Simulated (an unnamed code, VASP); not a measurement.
**MoCS2O: VASP beside the unnamed code**

```
CELL_PARAMETERS angstrom
3.13481 0.00000 0.00000
-1.56740 2.71482 0.00000
0.00000 0.00000 21.76890
ATOMIC_POSITIONS crystal
Mo 0.00000 0.00000 0.25768
S 0.33333 0.66667 0.33162
S 0.66667 0.33333 0.18375
O 0.00000 0.00000 0.48780
C 0.00000 0.00000 0.54063
```

Alike in both runs: task single point; functional PBE; dispersion D3(BJ); k mesh 9 × 9 × 1; occupations gaussian, width 0.1 eV; no spin polarisation.

```csv
,VASP,unnamed code
version,VASP 6.6.1,unnamed code
potentials or method,"VASP PAW PBE potentials, release 64 (Mo_sv, S, O, C)","scalar-relativistic, plane waves, PAW"
plane-wave cutoff (eV),520,420
valence electrons in the cell,36,36
```

|  | VASP | unnamed code | unnamed code less VASP |
| --- | --- | --- | --- |
| gap on the k mesh at the Fermi level (eV) | none | none | - |
| rms of the force components (eV/Å) | 0.270 | 0.577 | +0.3074 |
| work function, face that differs most (eV) | 5.56 | 5.65 | +0.090 |

Atom by atom the forces differ by 0.308 eV/Å (rms over components). A gap of «none» marks a metal or a gap that the smearing closes. One of these differences is far larger than is usual between the two programs; its cause wasn't traced.

Caveats: the standard files for N, O and F lose accuracy on very short bonds.

How long it took:

- unnamed code: 3.9 s of wall time on 1 thread of an Intel Xeon Platinum 8124M (Skylake/Cascade Lake), started by `dft run input.yaml --threads 1 --pin off --max-ram 3072MiB --backend cpu --events-out ev --progress --plain --runs-dir out`.

Each run was timed once on a shared host, so it is rough. A run may also have computed things that aren't shown. The unnamed code was a development build. These times show the scale of the cost.
